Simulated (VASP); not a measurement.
Calculation: PBE GGA, VASP's PBE PAW potentials (set 64) (plane waves; VASP).

A VASP calculation is set up with these files.

KPOINTS:
```
Regular mesh
0
Gamma
8 8 6
```

### INCAR
```
# general
SYSTEM  = NiSb
PREC    = Accurate
ENCUT   = 480
LREAL   = F
LASPH   = T   # aspherical one-centre terms

# electronic loop
EDIFF   = 1E-7   # SCF stop (eV)
NELM    = 100   # most electronic steps
ALGO    = Normal
LMAXMIX = 4

# smearing
ISMEAR  = 1   # Methfessel-Paxton
SIGMA   = 0.1   # width (eV)

# functional
GGA     = PE   # PBE

# ions
ISIF    = 2

# output
LWAVE   = F
LCHARG  = F
```

### POSCAR
```
NiSb
1
    1.9856443853    -3.4392371295     0.0515885569
    1.9856443853     3.4392371295    -0.0515885569
    0.0000000000    -0.0774193436     5.1612895758
Ni Sb
2 2
Direct
  0.0000000000   0.0000000000   0.5000000000
  0.0000000000   0.0000000000   0.0000000000
  0.3333330000   0.6666670000   0.2500000000
  0.6666670000   0.3333330000   0.7500000000
```

POTCAR, in this order: Ni Sb (PBE.64 set). Program: vasp_std.

What VASP printed:

OUTCAR:
```
 ion  position               nearest neighbor table
   1  0.000  0.000  0.500-   2 2.58   2 2.58   4 2.60   3 2.60   4 2.65   3 2.65   4 2.65   3 2.65
  LATTYP: Found a base centered monoclinic cell.
 ALAT       =     6.8792480438
 B/A-ratio  =     0.5772853000
 C/A-ratio  =     0.7503538403
 COS(beta)  =    -0.0299932515
 Subroutine PRICEL returns:
 Original cell was already a primitive cell.
 Subroutine GETGRP returns: Found  4 space group operations
The static configuration has the point symmetry C_2h.
The dynamic configuration has the point symmetry C_2h.
 Subroutine INISYM returns: Found  4 space group operations
 Subroutine IBZKPT returns following result:
 Found    114 irreducible k-points:

 Following reciprocal coordinates:
            Coordinates               Weight
  0.000000  0.000000  0.000000      1.000000
  0.125000  0.000000  0.000000      4.000000
  0.250000  0.000000  0.000000      4.000000
  0.375000 -0.000000  0.000000      4.000000
  0.500000  0.000000  0.000000      2.000000
  0.125000  0.125000  0.000000      2.000000
  0.250000  0.125000  0.000000      4.000000
...
```

**OSZICAR**
```
       N       E                     dE             d eps       ncg     rms          rms(c)
DAV:   1     0.164558517265E+03    0.16456E+03   -0.11990E+04  4332   0.152E+03
DAV:   2    -0.125309026010E+02   -0.17709E+03   -0.17208E+03  4356   0.313E+02
DAV:   3    -0.214455050780E+02   -0.89146E+01   -0.85962E+01  4951   0.857E+01
DAV:   4    -0.217004728536E+02   -0.25497E+00   -0.25326E+00  4844   0.137E+01
DAV:   5    -0.217087444887E+02   -0.82716E-02   -0.82678E-02  5348   0.262E+00    0.132E+01
DAV:   6    -0.246557808878E+02   -0.29470E+01   -0.37038E+01  4773   0.110E+02    0.180E+01
DAV:   7    -0.203023059585E+02    0.43535E+01   -0.13648E+01  4707   0.769E+01    0.385E+00
DAV:   8    -0.203582838668E+02   -0.55978E-01   -0.17131E+00  6120   0.124E+01    0.271E+00
DAV:   9    -0.202967316645E+02    0.61552E-01   -0.25715E-01  4953   0.880E+00    0.637E-01
DAV:  10    -0.202973662167E+02   -0.63455E-03   -0.78281E-03  4727   0.835E-01    0.509E-01
DAV:  11    -0.202973324593E+02    0.33757E-04   -0.19872E-03  6657   0.117E+00    0.257E-01
DAV:  12    -0.202969307982E+02    0.40166E-03   -0.22659E-03  6069   0.147E+00    0.128E-01
DAV:  13    -0.202967839557E+02    0.14684E-03   -0.66480E-04  5535   0.523E-01    0.471E-02
DAV:  14    -0.202967906999E+02   -0.67442E-05   -0.92182E-05  4778   0.921E-02    0.408E-02
DAV:  15    -0.202967899938E+02    0.70609E-06   -0.56799E-06  5540   0.290E-02    0.628E-03
DAV:  16    -0.202967898354E+02    0.15843E-06   -0.16531E-06  5345   0.334E-02    0.567E-03
DAV:  17    -0.202967892045E+02    0.63090E-06   -0.58342E-07  4547   0.133E-02    0.330E-03
DAV:  18    -0.202967893075E+02   -0.10295E-06   -0.70704E-08  2463   0.375E-03    0.154E-03
DAV:  19    -0.202967893732E+02   -0.65747E-07   -0.37631E-08  2388   0.193E-03
   1 F= -.20296789E+02 E0= -.20296833E+02  d E =0.130752E-03
```

**OUTCAR**
```
------------------------ aborting loop because EDIFF is reached ----------------------------------------
  FORCE on cell =-STRESS in cart. coord.  units (eV):
  Direction    XX          YY          ZZ          XY          YZ          ZX
  --------------------------------------------------------------------------------------
  Total        0.0756548      0.1504931      0.1404380      0.0000000      0.8330246      0.0000000
  in kB        1.7198589      3.4211587      3.1925749      0.0000000     18.9371374      0.0000000
  external PRESSURE =       2.7778642 kB  Pullay stress =       0.0000000 kB
  volume of cell :       70.48
      direct lattice vectors                 reciprocal lattice vectors
     1.985644385 -3.439237129  0.051588557     0.251807425 -0.145413796 -0.002181207
     1.985644385  3.439237129 -0.051588557     0.251807425  0.145413796  0.002181207
     0.000000000 -0.077419344  5.161289576     0.000000000  0.002906904  0.193793632
 POSITION                                       TOTAL-FORCE (eV/Angst)
 -----------------------------------------------------------------------------------
      0.00000     -0.03871      2.58064         0.000000      0.000000      0.000000
      0.00000      0.00000      0.00000        -0.000000      0.000000      0.000000
      1.98564      1.12706      1.27313         0.000000     -0.006105     -0.002001
      1.98564     -1.20448      3.88816         0.000000      0.006105      0.002001
 -----------------------------------------------------------------------------------
    total drift:                                0.000000      0.000000      0.000000
  FREE ENERGIE OF THE ION-ELECTRON SYSTEM (eV)
  ---------------------------------------------------
  free  energy   TOTEN  =       -20.2967893732 eV

  energy  without entropy=      -20.2969201252  energy(sigma->0) =      -20.29683296
```
(Selected blocks of OUTCAR.)

The compound is NiSb in the NiAs type structure. This cell was strained or had an atom moved on purpose. The run is not spin-polarised, so no magnetic state was tried.
